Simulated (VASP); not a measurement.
Calculation: PBEsol GGA, VASP's PBE PAW potentials (set 64) (plane waves; VASP).

Input for VASP

**INCAR**
```
SYSTEM = AlNi3
PREC = Accurate
ENCUT = 300
EDIFF = 1E-6
NELM = 100
ALGO = Normal
LREAL = .FALSE.
LASPH = .TRUE.
ISMEAR = 0
SIGMA = 0.136
GGA = PS
LMAXMIX = 4
LWAVE = .FALSE.
LCHARG = .FALSE.
ISIF = 2
ISPIN = 2
LORBIT = 11
LDIPOL = .TRUE.
IDIPOL = 3
DIPOL = 0.5 0.5 0.5
```

**POSCAR**
```
AlNi3
3.487820
  1.0000000000   0.0000000000   0.0000000000
  0.0000000000   1.4142134629   0.0000000000
  0.0000000000   0.0000000000   2.9324652648
Al Ni
3 9
direct
  0.0000000000   0.6250000000   0.3173190000
  0.0000000000   0.1250000000   0.5608870000
  0.0000000000   0.6250000000   0.8044570000
  0.5000000000   0.3750000000   0.1955430000
  0.0000000000   0.1250000000   0.3173190000
  0.5000000000   0.8750000000   0.1955430000
  0.5000000000   0.8750000000   0.4391040000
  0.0000000000   0.6250000000   0.5608870000
  0.5000000000   0.3750000000   0.4391040000
  0.5000000000   0.3750000000   0.6826720000
  0.0000000000   0.1250000000   0.8044570000
  0.5000000000   0.8750000000   0.6826720000
```

### KPOINTS
```
kpoints
0
gamma
7 5 1
```

POTCAR, in this order: Al Ni (PBE.64 set). Program: vasp_std. The INCAR's line for the spin-polarised start is left out here.

The cell holds only about 4 Å of vacuum, too little to isolate the slab from its periodic images. Values per volume refer to the whole cell. The run has a spin-polarised start.

Predict the energy per atom (σ→0), cell moment, largest force, band gap (on the k-mesh).

The energy per atom (σ→0) is -5.626 eV/atom, the cell moment is 1.86 μB and the band gap (on the k-mesh) comes out as none (metal, semimetal or under 0.01 eV). The largest force comes out as 0.496 eV/Å.

OSZICAR:
```
...
DAV:  26    -0.675714864322E+02    0.37673E-04   -0.22203E-04  3960   0.205E-01    0.178E-01
DAV:  27    -0.675715025430E+02   -0.16111E-04   -0.87404E-05  4580   0.929E-02    0.164E-01
DAV:  28    -0.675715008162E+02    0.17268E-05   -0.26049E-05  3668   0.491E-02    0.143E-01
DAV:  29    -0.675714957416E+02    0.50745E-05   -0.70643E-06  3532   0.372E-02    0.129E-01
DAV:  30    -0.675714899645E+02    0.57771E-05   -0.38679E-06  2404   0.234E-02    0.112E-01
DAV:  31    -0.675714883006E+02    0.16639E-05   -0.14714E-06  1820   0.106E-02    0.103E-01
DAV:  32    -0.675714886955E+02   -0.39482E-06   -0.78189E-07  1716   0.127E-02
   1 F= -.67571489E+02 E0= -.67516527E+02  d E =-.109923E+00  mag=     1.8588
```

The cell is an unrelaxed slab cut from the well-known ordered cubic alloy AlNi3, not a layered material, so its atoms still carry sizeable forces.
